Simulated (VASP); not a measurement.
These are PBEsol GGA, VASP's PBE PAW potentials (set 64) (plane waves; VASP) values and carry that method's errors.

VASP input:

INCAR:
```
SYSTEM  =  W
PREC  =  Accurate; ENCUT  =  400; LREAL  =  .FALSE.
LASPH  =  .TRUE.; ICHARG  =  11
EDIFF  =  1E-7; NELM  =  100; ALGO  =  Normal
LMAXMIX  =  6
ISMEAR  =  0; SIGMA  =  0.05
GGA  =  PS
LWAVE  =  .FALSE.; LCHARG  =  .FALSE.; LORBIT  =  11
```

POSCAR:
```
W
1
   -1.5786153417     1.5786153417     1.5786153417
    1.5786153417    -1.5786153417     1.5786153417
    1.5786153417     1.5786153417    -1.5786153417
W
1
Direct
  0.0000000000   0.0000000000   0.0000000000
```

File KPOINTS:
```
k-points along high-symmetry lines
15
Line-mode
Reciprocal
  0.000000   0.000000   0.000000 ! GAMMA
  0.500000  -0.500000   0.500000 ! H

  0.500000  -0.500000   0.500000 ! H
  0.000000   0.000000   0.500000 ! N

  0.000000   0.000000   0.500000 ! N
  0.000000   0.000000   0.000000 ! GAMMA

  0.000000   0.000000   0.000000 ! GAMMA
  0.250000   0.250000   0.250000 ! P

  0.250000   0.250000   0.250000 ! P
  0.500000  -0.500000   0.500000 ! H

  0.250000   0.250000   0.250000 ! P
  0.000000   0.000000   0.500000 ! N
```

POTCAR, in this order: W_sv (PBE.64 set). Program: vasp_std. Read from the step before: CHGCAR.

The resulting files:

### OSZICAR
```
       N       E                     dE             d eps       ncg     rms          rms(c)
DAV:   1     0.627922034710E+02    0.62792E+02   -0.69459E+03  2015   0.123E+03
DAV:   2    -0.129774043455E+02   -0.75770E+02   -0.72955E+02  2127   0.294E+02
DAV:   3    -0.142337414290E+02   -0.12563E+01   -0.12431E+01  2240   0.380E+01
DAV:   4    -0.142401069409E+02   -0.63655E-02   -0.63649E-02  2132   0.292E+00
DAV:   5    -0.142401619064E+02   -0.54965E-04   -0.54964E-04  2248   0.268E-01
DAV:   6    -0.142401628494E+02   -0.94299E-06   -0.94399E-06  2198   0.329E-02
DAV:   7    -0.142401628694E+02   -0.20061E-07   -0.20169E-07  2112   0.439E-03
   1 F= -.14240163E+02 E0= -.14239858E+02  d E =-.609763E-03
```

File OUTCAR:
```
 val. band max:       11.6012002913   @ k =   0.0000   0.0000   0.1786

 cond. band min:      11.6468182011   @ k =   0.0536   0.0536   0.4464



 k-point     1 :       0.0000    0.0000    0.0000
  band No.  band energies     occupation
      1     -62.7648      2.00000
      2     -26.3099      2.00000
      3     -26.3099      2.00000
      4     -26.3099      2.00000
      5       1.6875      2.00000
      6      10.1301      2.00000
      7      10.1301      2.00000
      8      10.1301      2.00000
      9      13.6308      0.00000
     10      13.6308      0.00000
     11      25.9407      0.00000

 k-point     2 :       0.0357   -0.0357    0.0357
  band No.  band energies     occupation
      1     -62.7613      2.00000
      2     -26.3348      2.00000
      3     -26.3211      2.00000
      4     -26.3211      2.00000
      5       1.8133      2.00000
      6      10.1165      2.00000
      7      10.1165      2.00000
      8      10.1875      2.00000
      9      13.4333      0.00000
     10      13.6977      0.00000
     11      26.1543      0.00000

 k-point     3 :       0.0714   -0.0714    0.0714
  band No.  band energies     occupation
      1     -62.7512      2.00000
      2     -26.4060      2.00000
      3     -26.3543      2.00000
      4     -26.3543      2.00000
      5       2.1823      2.00000
      6      10.0868      2.00000
      7      10.0868      2.00000
      8      10.3589      2.00000
      9      12.8909      0.00000
     10      13.8895      0.00000
     11      26.7503      0.00000

 k-point     4 :       0.1071   -0.1071    0.1071
  band No.  band energies     occupation
      1     -62.7351      2.00000
      2     -26.5136      2.00000
      3     -26.4080      2.00000
      4     -26.4080      2.00000
      5       2.7694      2.00000
      6      10.0707      2.00000
      7      10.0707      2.00000
      8      10.6414      2.00000
      9      12.1148      0.00000
     10      14.1781      0.00000
...
```

W is a metal: the band edges printed above are only the nearest filled and empty levels among the sampled k-points, and the space between them is no band gap. The occupations come from the k-points of the path alone, not from a full mesh. The density is held fixed in this step, so its total energy and stress have no physical meaning. Unless said otherwise, spin-orbit coupling is left out, though it shifts the bands of the heavy elements here.

The structure comes from a measured W entry (Im-3m) of the Crystallography Open Database, whose conditions weren't checked. It was relaxed first.
